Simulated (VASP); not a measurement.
Method: RPBE GGA, VASP's PBE PAW potentials (set 64) (plane waves; VASP 6.6.1).

The input files of a VASP run:

POSCAR:
```
MnSb
1.0
  2.0842248331  -3.6099833901   0.0000000000
  2.0842248331   3.6099833901   0.0000000000
  0.0000000000   0.0000000000   5.6940722738
Mn Sb
2 2
Cartesian
  0.0000000000   0.0000000000   2.8470361369
  0.0000000000   0.0000000000   0.0000000000
  2.0842248331   1.2033302034   1.4235180684
  2.0842248331  -1.2033302034   4.2705542053
```

File KPOINTS:
```
Automatic mesh
0
Gamma
10 10 6
0 0 0
```

INCAR:
```
LEFG = .TRUE.
ENCUT = 520
ALGO = Normal   ! blocked Davidson
ISPIN = 2
LORBIT = 11
MAGMOM = 2*3.5 2*-0.1
LASPH = .TRUE.   ! aspherical one-centre terms
LMAXMIX = 4
ISIF = 2   ! forces and stress, cell fixed
LCHARG = .TRUE.
GGA = RP   ! RPBE
LWAVE = .FALSE.
NELM = 100
PREC = Accurate
ISMEAR = -5
EDIFF = 1E-7   ! SCF stop (eV)
NEDOS = 601
SYSTEM = MnSb
LREAL = .FALSE.   ! projection in real space or not
```

POTCAR, in this order: Mn_pv Sb (PBE.64 set). Program: vasp_std.

The run wrote:

OSZICAR:
```
       N       E                     dE             d eps       ncg     rms          rms(c)
DAV:   1     0.304603255448E+03    0.30460E+03   -0.19218E+04  6496   0.142E+03
DAV:   2    -0.874497525717E+01   -0.31335E+03   -0.30328E+03  5701   0.386E+02
DAV:   3    -0.260973539047E+02   -0.17352E+02   -0.16779E+02  7092   0.955E+01
DAV:   4    -0.265167142896E+02   -0.41936E+00   -0.41753E+00  6100   0.139E+01
DAV:   5    -0.265245658515E+02   -0.78516E-02   -0.78405E-02  6660   0.237E+00    0.141E+01
DAV:   6    -0.278746558149E+02   -0.13501E+01   -0.34830E+01  6090   0.565E+01    0.201E+01
DAV:   7    -0.247345496870E+02    0.31401E+01   -0.13072E+01  5851   0.393E+01    0.623E+00
DAV:   8    -0.248619810073E+02   -0.12743E+00   -0.77119E-01  5948   0.490E+00    0.300E+00
DAV:   9    -0.248575815563E+02    0.43995E-02   -0.22205E-01  6048   0.393E+00    0.144E+00
DAV:  10    -0.248628372678E+02   -0.52557E-02   -0.20339E-02  5995   0.101E+00    0.863E-01
DAV:  11    -0.248646807403E+02   -0.18435E-02   -0.37068E-03  6552   0.514E-01    0.415E-01
DAV:  12    -0.248653298771E+02   -0.64914E-03   -0.16496E-03  6422   0.340E-01    0.151E-01
DAV:  13    -0.248654271122E+02   -0.97235E-04   -0.16111E-04  5968   0.898E-02    0.104E-01
DAV:  14    -0.248654480884E+02   -0.20976E-04   -0.12091E-04  6138   0.822E-02    0.361E-02
DAV:  15    -0.248654476177E+02    0.47066E-06   -0.56369E-06  5742   0.203E-02    0.131E-02
DAV:  16    -0.248654475749E+02    0.42799E-07   -0.12141E-06  6271   0.712E-03    0.356E-03
DAV:  17    -0.248654464524E+02    0.11225E-05   -0.33003E-07  5459   0.403E-03    0.321E-03
DAV:  18    -0.248654451636E+02    0.12888E-05   -0.10457E-07  3457   0.239E-03    0.106E-03
DAV:  19    -0.248654455771E+02   -0.41348E-06   -0.22718E-08  2875   0.124E-03    0.319E-04
DAV:  20    -0.248654457589E+02   -0.18180E-06   -0.36216E-09  2845   0.369E-04    0.108E-04
DAV:  21    -0.248654458254E+02   -0.66522E-07   -0.54629E-10  2839   0.148E-04
   1 F= -.24865446E+02 E0= -.24865446E+02  d E =0.000000E+00  mag=     6.8025
```

OUTCAR:
```
------------------------ aborting loop because EDIFF is reached ----------------------------------------
  FORCE on cell =-STRESS in cart. coord.  units (eV):
  Direction    XX          YY          ZZ          XY          YZ          ZX
  --------------------------------------------------------------------------------------
  Total       -0.0365502     -0.0365502      0.0112295     -0.0000000      0.0000000      0.0000000
  in kB       -0.6834347     -0.6834348      0.2099761     -0.0000000      0.0000000      0.0000000
  external PRESSURE =      -0.3856311 kB  Pullay stress =       0.0000000 kB
  volume of cell :       85.68
      direct lattice vectors                 reciprocal lattice vectors
     2.084224833 -3.609983390  0.000000000     0.239897343 -0.138504792  0.000000000
     2.084224833  3.609983390  0.000000000     0.239897343  0.138504792  0.000000000
     0.000000000  0.000000000  5.694072274     0.000000000  0.000000000  0.175621234
 POSITION                                       TOTAL-FORCE (eV/Angst)
 -----------------------------------------------------------------------------------
      0.00000      0.00000      2.84704        -0.000000      0.000000     -0.000000
      0.00000      0.00000      0.00000        -0.000000      0.000000     -0.000000
      2.08422      1.20333      1.42352        -0.000000     -0.000000     -0.000000
      2.08422     -1.20333      4.27055         0.000000      0.000000      0.000000
 -----------------------------------------------------------------------------------
    total drift:                               -0.000000     -0.000000      0.000000
  FREE ENERGIE OF THE ION-ELECTRON SYSTEM (eV)
  ---------------------------------------------------
  free  energy   TOTEN  =       -24.8654458254 eV

  energy  without entropy=      -24.8654458254  energy(sigma->0) =      -24.86544583

 total charge

# of ion       s       p       d       tot
------------------------------------------
    1        0.273   6.212   5.022  11.507
    2        0.273   6.212   5.022  11.507
    3        1.136   1.265   0.041   2.443
    4        1.136   1.265   0.041   2.443
--------------------------------------------------
tot          2.818  14.954  10.128  27.899

 magnetization (x)

# of ion       s       p       d       tot
------------------------------------------
    1        0.036   0.029   3.385   3.451
    2        0.036   0.029   3.385   3.451
    3        0.011  -0.152   0.006  -0.135
    4        0.011  -0.152   0.006  -0.135
--------------------------------------------------
tot          0.093  -0.245   6.783   6.631

 Electric field gradients after diagonalization (V/A^2)
 (convention: |V_zz| > |V_xx| > |V_yy|)
----------------------------------------------------------------------
 ion       V_xx      V_yy      V_zz     asymmetry (V_yy - V_xx)/ V_zz
----------------------------------------------------------------------
   1      21.365    21.353   -42.718       0.000
   2      21.365    21.353   -42.718       0.000
   3     -21.962   -21.962    43.923       0.000
   4     -21.962   -21.962    43.923       0.000
```
(Selected blocks of OUTCAR.)

For a metal the tetrahedron method with Blöchl corrections gives inexact stress and forces.

The compound is MnSb in the NiAs type structure. It was relaxed first.
